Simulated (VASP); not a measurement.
Level of theory: PBEsol GGA, VASP's PBE PAW potentials (set 64) (plane waves; VASP).

VASP ran on this input.

File POSCAR:
```
ZnS
1
    0.0000000000     2.6308337106     2.6308337106
    2.6308337106    -0.0000000000     2.6308337106
    2.6308337106     2.6308337106    -0.0000000000
Zn S
1 1
Direct
  0.0000000000   0.0000000000   0.0000000000
  0.2500000000   0.2500000000   0.2500000000
```

INCAR:
```
ALGO = Normal
EDIFF = 1E-6
EDIFFG = -0.02
ENCUT = 500
GGA = PS
IBRION = 2
ISIF = 3
ISMEAR = 0
LASPH = .TRUE.
LCHARG = .FALSE.
LMAXMIX = 4
LREAL = .FALSE.
LWAVE = .FALSE.
NELM = 100
NSW = 40
PREC = Accurate
PSTRESS = 50
SIGMA = 0.05
SYSTEM = ZnS
```

File KPOINTS:
```
Automatic mesh
0
Gamma
9 9 9
0 0 0
```

POTCAR, in this order: Zn S (PBE.64 set). Program: vasp_std.

The resulting files:

OUTCAR:
```
 ion  position               nearest neighbor table
   1  0.000  0.000  0.000-   2 2.28   2 2.28   2 2.28   2 2.28
   2  0.250  0.250  0.250-   1 2.28   1 2.28   1 2.28   1 2.28
  LATTYP: Found a face centered cubic cell.
 ALAT       =     5.2616674212
 Subroutine PRICEL returns:
 Original cell was already a primitive cell.
 Subroutine GETGRP returns: Found 24 space group operations
The static configuration has the point symmetry T_d .
The dynamic configuration has the point symmetry T_d .
 Subroutine INISYM returns: Found 24 space group operations
 Subroutine IBZKPT returns following result:
 Found     35 irreducible k-points:

 Following reciprocal coordinates:
            Coordinates               Weight
  0.000000  0.000000  0.000000      1.000000
  0.111111  0.000000  0.000000      8.000000
  0.222222  0.000000  0.000000      8.000000
  0.333333  0.000000  0.000000      8.000000
  0.444444  0.000000  0.000000      8.000000
  0.111111  0.111111  0.000000      6.000000
  0.222222  0.111111  0.000000     24.000000
  0.333333  0.111111  0.000000     24.000000
  0.444444  0.111111  0.000000     24.000000
 -0.444444  0.111111  0.000000     24.000000
 -0.333333  0.111111  0.000000     24.000000
 -0.222222  0.111111  0.000000     24.000000
 -0.111111  0.111111  0.000000     12.000000
  0.222222  0.222222  0.000000      6.000000
  0.333333  0.222222  0.000000     24.000000
  0.444444  0.222222  0.000000     24.000000
 -0.444444  0.222222  0.000000     24.000000
 -0.333333  0.222222  0.000000     24.000000
 -0.222222  0.222222  0.000000     12.000000
  0.333333  0.333333  0.000000      6.000000
  0.444444  0.333333  0.000000     24.000000
 -0.444444  0.333333  0.000000     24.000000
 -0.333333  0.333333  0.000000     12.000000
  0.444444  0.444444  0.000000      6.000000
 -0.444444  0.444444  0.000000     12.000000
  0.333333  0.222222  0.111111     24.000000
  0.444444  0.222222  0.111111     48.000000
 -0.444444  0.222222  0.111111     48.000000
  0.444444  0.333333  0.111111     24.000000
 -0.444444  0.333333  0.111111     48.000000
 -0.333333  0.333333  0.111111     48.000000
 -0.222222  0.333333  0.111111     24.000000
 -0.444444  0.444444  0.111111     24.000000
 -0.333333  0.444444  0.111111     24.000000
 -0.333333  0.444444  0.222222     24.000000
   k-points           NKPTS =     35   k-points in BZ     NKDIM =     35   number of bands    NBANDS=     13
   number of dos      NEDOS =    301   number of ions     NIONS =      2
   total plane-waves  NPLWV =  21952
   dimension x,y,z NGX =    28 NGY =   28 NGZ =   28
   dimension x,y,z NGXF=    56 NGYF=   56 NGZF=   56
   ions per type =               1   1
   PREC   = accura    normal or accurate (medium, high low for compatibility)
   ISTART =      0    job   : 0-new  1-cont  2-samecut
   ICHARG =      2    charge: 1-file 2-atom 10-const
   ISPIN  =      1    spin polarized calculation?
   LNONCOLLINEAR =      F non collinear calculations
   LSORBIT =      F    spin-orbit coupling
   INIWAV =      1    electr: 0-lowe 1-rand  2-diag
   ENCUT  =  500.0 eV  36.75 Ry    6.06 a.u.   6.78  6.78  6.78*2*pi/ulx,y,z
   NELM   =    100;   NELMIN=  2; NELMDL= -5     # of ELM steps
   EDIFF  = 0.1E-05   stopping-criterion for ELM
   LREAL  =      F    real-space projection
   NLSPLINE    = F    spline interpolate recip. space projectors
   LMAXMIX     =    4 max onsite mixed and CHGCAR
   VOSKOWN=      0    Vosko Wilk Nusair interpolation
   EDIFFG = -.2E-01   stopping-criterion for IOM
   NSW    =     40    number of steps for IOM
   NBLOCK =      1;   KBLOCK =     40    inner block; outer block
   IBRION =      2    ionic relax: 0-MD 1-quasi-New 2-CG
...
```

File OSZICAR:
```
       N       E                     dE             d eps       ncg     rms          rms(c)
DAV:   1     0.896331447922E+02    0.89633E+02   -0.91594E+03   910   0.167E+03
DAV:   2    -0.175970413342E+01   -0.91393E+02   -0.86763E+02   970   0.285E+02
DAV:   3    -0.789329164244E+01   -0.61336E+01   -0.61002E+01  1145   0.752E+01
DAV:   4    -0.797579934607E+01   -0.82508E-01   -0.82462E-01  1030   0.910E+00
DAV:   5    -0.797692424735E+01   -0.11249E-02   -0.11249E-02  1120   0.109E+00    0.808E+00
DAV:   6    -0.757574787538E+01    0.40118E+00   -0.10566E+00  1193   0.419E+01    0.616E+00
DAV:   7    -0.756069682029E+01    0.15051E-01   -0.41222E-01   940   0.674E+00    0.289E+00
DAV:   8    -0.755738581446E+01    0.33110E-02   -0.63632E-03  1095   0.789E-01    0.808E-01
DAV:   9    -0.755703490540E+01    0.35091E-03   -0.97599E-04  1056   0.410E-01    0.119E-01
DAV:  10    -0.755710720884E+01   -0.72303E-04   -0.18861E-04  1089   0.205E-01    0.647E-02
DAV:  11    -0.755710660910E+01    0.59973E-06   -0.52049E-05  1085   0.169E-01    0.722E-03
DAV:  12    -0.755710615448E+01    0.45463E-06   -0.56775E-06  1364   0.486E-02
   1 F= -.64206057E+01 E0= -.64206057E+01  d E =-.642061E+01
```

### OUTCAR
```
------------------------ aborting loop because EDIFF is reached ----------------------------------------
  FORCE on cell =-STRESS in cart. coord.  units (eV):
  Direction    XX          YY          ZZ          XY          YZ          ZX
  --------------------------------------------------------------------------------------
  Total        1.1401850      1.1401850      1.1401850      0.0000000      0.0000000      0.0000000
  in kB       50.1621022     50.1621022     50.1621022      0.0000000      0.0000000      0.0000000
  external PRESSURE =       0.1621022 kB  Pullay stress =      50.0000000 kB
  volume of cell :       36.42
      direct lattice vectors                 reciprocal lattice vectors
     0.000000000  2.630833711  2.630833711    -0.190053821  0.190053821  0.190053821
     2.630833711  0.000000000  2.630833711     0.190053821 -0.190053821  0.190053821
     2.630833711  2.630833711  0.000000000     0.190053821  0.190053821 -0.190053821
  FREE ENERGIE OF THE ION-ELECTRON SYSTEM (eV)
  ---------------------------------------------------
  free  energy   TOTEN  =        -7.5571061545 eV

  energy  without entropy=       -7.5571061545  energy(sigma->0) =       -7.55710615
  enthalpy is  TOTEN    =        -6.4206057046 eV   P V=        1.1365004499

 reached required accuracy - stopping structural energy minimisation
```
(Selected blocks of OUTCAR.)

File OUTCAR:
```
 val. band max:        2.7982086453   @ k =   0.0000   0.0000   0.0000

 cond. band min:       5.1285938252   @ k =   0.0000   0.0000   0.0000


 Fermi energy:         3.0166499143

 k-point     1 :       0.0000    0.0000    0.0000
  band No.  band energies     occupation
      1     -10.9535      2.00000
      2      -3.9361      2.00000
      3      -3.9361      2.00000
      4      -3.9361      2.00000
      5      -3.3379      2.00000
      6      -3.3379      2.00000
      7       2.7982      2.00000
      8       2.7982      2.00000
      9       2.7982      2.00000
     10       5.1286      0.00000
     11       9.0357      0.00000
     12       9.0357      0.00000
     13       9.0357      0.00000

 k-point     2 :       0.1111    0.0000    0.0000
  band No.  band energies     occupation
      1     -10.8456      2.00000
      2      -3.9433      2.00000
      3      -3.9162      2.00000
      4      -3.9162      2.00000
      5      -3.3400      2.00000
      6      -3.3400      2.00000
      7       1.7982      2.00000
      8       2.6589      2.00000
      9       2.6589      2.00000
     10       5.8406      0.00000
     11       8.9806      0.00000
     12       9.2676      0.00000
     13       9.2676      0.00000

 k-point     3 :       0.2222    0.0000    0.0000
  band No.  band energies     occupation
      1     -10.5520      2.00000
      2      -3.9339      2.00000
      3      -3.8695      2.00000
      4      -3.8695      2.00000
      5      -3.3391      2.00000
      6      -3.3391      2.00000
      7       0.1396      2.00000
      8       2.3397      2.00000
      9       2.3397      2.00000
     10       6.3758      0.00000
     11       9.5343      0.00000
     12       9.6634      0.00000
     13       9.6635      0.00000

 k-point     4 :       0.3333    0.0000    0.0000
  band No.  band energies     occupation
      1     -10.1735      2.00000
      2      -3.8258      2.00000
      3      -3.8258      2.00000
...
```

The compound is ZnS in the zinc blende structure. It was relaxed first under an external pressure of 5 GPa.
